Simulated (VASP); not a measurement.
## Ti (space group Fm-3m): computed properties

The band gaps are r2SCAN meta-GGA, VASP's PBE PAW potentials (set 64) (plane waves; VASP 6.6.1) values and carry that method's errors. The cell, volume and density are those of the input structure, held fixed.

For Ti, the space group comes out as Fm-3m (225) and the cell comes out as a = b = c = 4.109 Å, α = β = γ = 90.00°. The volume per atom comes out as 17.35 Å³/atom and the band gap (over mesh and band path) is none (metal, semimetal or under 0.01 eV). The band gap with spin-orbit coupling is none (metallic) and the density is 4.58 g/cm³.

```
CELL_PARAMETERS angstrom
      0.00000     2.05457     2.05457
      2.05457     0.00000     2.05457
      2.05457     2.05457     0.00000
ATOMIC_POSITIONS crystal
  Ti 0.00000 0.00000 0.00000
```

The structure comes from a computed database's Ti entry (Fm-3m); how it stands against other phases isn't given here. The cell was not relaxed at this level.
